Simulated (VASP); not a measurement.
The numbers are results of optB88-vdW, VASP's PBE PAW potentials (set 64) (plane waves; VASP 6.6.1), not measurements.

The input files of a VASP run:

File POSCAR:
```
TiS2
1
    1.6676333002    -2.8884259531     0.0000000000
    1.6676333002     2.8884259531     0.0000000000
   -0.0000000000    -0.0000000000     5.7211368701
Ti S
1 2
Direct
  0.0000000000   0.0000000000   0.0000000000
  0.3333330000   0.6666670000   0.2511289507
  0.6666670000   0.3333330000   0.7488710493
```

**KPOINTS**
```
kpoints
0
gamma
 10 10 5
```

**INCAR**
```
SYSTEM = TiS2
PREC = Accurate; ENCUT = 520; LREAL = F
LASPH = T
EDIFF = 1E-6; NELM = 100; ALGO = Normal
LMAXMIX = 4
ISMEAR = 1; SIGMA = 0.1
GGA = BO; LUSE_VDW = T; AGGAC = 0.0
PARAM1 = 0.1833333333; PARAM2 = 0.22
IBRION = 2; NSW = 60; ISIF = 3
EDIFFG = -0.02
LWAVE = F; LCHARG = F
```

POTCAR, in this order: Ti_sv S (PBE.64 set). Program: vasp_std.

Energy and stress use the plane-wave basis of the starting cell.

Task: Estimate the energy per atom (σ→0), volume per atom, band gap (on the k-mesh).

Result: 
```
Property                                                    Result
------------------------  ----------------------------------------
energy per atom (σ→0)                               -4.703 eV/atom
band gap (on the k-mesh)  none (metal, semimetal or under 0.01 eV)
volume per atom                                      19.16 Å³/atom
```

### OSZICAR
```
...
   5 F= -.14108762E+02 E0= -.14108596E+02  d E =-.734801E-02
       N       E                     dE             d eps       ncg     rms          rms(c)
DAV:   1    -0.141087879102E+02   -0.26374E-04   -0.11984E-03  2104   0.431E-01    0.347E-02
DAV:   2    -0.141087737509E+02    0.14159E-04   -0.99280E-05  1936   0.774E-02    0.206E-02
DAV:   3    -0.141087712726E+02    0.24783E-05   -0.40708E-05  2504   0.570E-02    0.128E-02
DAV:   4    -0.141087683568E+02    0.29157E-05   -0.21180E-05  2392   0.306E-02    0.551E-03
DAV:   5    -0.141087682582E+02    0.98656E-07   -0.21089E-06  1272   0.124E-02
   6 F= -.14108768E+02 E0= -.14108605E+02  d E =-.735427E-02
```

The compound is TiS2 in the 1T layered structure. This run relaxes it. Symmetry was kept, so distortions that lower it aren't found. The starting cell isn't relaxed at this level.
